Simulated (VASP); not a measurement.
Computed with PBE GGA, VASP's PBE PAW potentials (set 64) (plane waves; VASP).

The input files of a VASP run:

### POSCAR
```
Tl
1
    1.5219703588    -2.6361307843     0.0000000000
    1.5219703588     2.6361307843    -0.0000000000
    0.0000000000     0.0000000000     4.8857087857
Tl
2
Direct
  0.3333330000   0.6666670000   0.2500000000
  0.6666670000   0.3333330000   0.7500000000
```

**INCAR**
```
SYSTEM = Tl
PREC = Accurate
ENCUT = 500
EDIFF = 1E-6
NELM = 100
ALGO = Normal
LREAL = .FALSE.
LASPH = .TRUE.
ISMEAR = 1
SIGMA = 0.1
GGA = PE
LMAXMIX = 4
LWAVE = .FALSE.
LCHARG = .FALSE.
IBRION = 2
ISIF = 3
NSW = 40
EDIFFG = -0.02
PSTRESS = 450
```

KPOINTS:
```
Regular mesh
0
G
  14 14 8
0 0 0
```

POTCAR, in this order: Tl_d (PBE.64 set). Program: vasp_std.

Unless said otherwise, spin-orbit coupling is left out, though it shifts the bands of the heavy elements here.

### Question
Estimate the energy per atom (σ→0), band gap (on the k-mesh).

### Answer

```json
{
 "energy per atom (σ→0)": "-1.220 eV/atom",
 "band gap (on the k-mesh)": "none (metal, semimetal or under 0.01 eV)"
}
```

### OSZICAR
```
...
DAV:   1    -0.249471742421E+01   -0.19659E+00   -0.12694E+00  4291   0.109E+01    0.123E+00
DAV:   2    -0.244877098717E+01    0.45946E-01   -0.82374E-02  4266   0.295E+00    0.579E-01
DAV:   3    -0.243979989050E+01    0.89711E-02   -0.22902E-02  4435   0.158E+00    0.396E-01
DAV:   4    -0.243929644013E+01    0.50345E-03   -0.24570E-03  4297   0.401E-01    0.380E-02
DAV:   5    -0.243926288696E+01    0.33553E-04   -0.37458E-04  4534   0.207E-01    0.304E-02
DAV:   6    -0.243925693835E+01    0.59486E-05   -0.20400E-05  4339   0.398E-02    0.928E-03
DAV:   7    -0.243925600261E+01    0.93574E-06   -0.18975E-06  2387   0.139E-02
   6 F= 0.85769223E+01 E0= 0.85769016E+01  d E =-.627499E-03
```

The compound is Tl in the hcp structure. This run relaxes it under an external pressure of 45 GPa, where real thallium is fcc. F and E0 in the last line of OSZICAR include the pressure–volume term, which the energy per atom above leaves out. Symmetry was kept, so distortions that lower it aren't found.
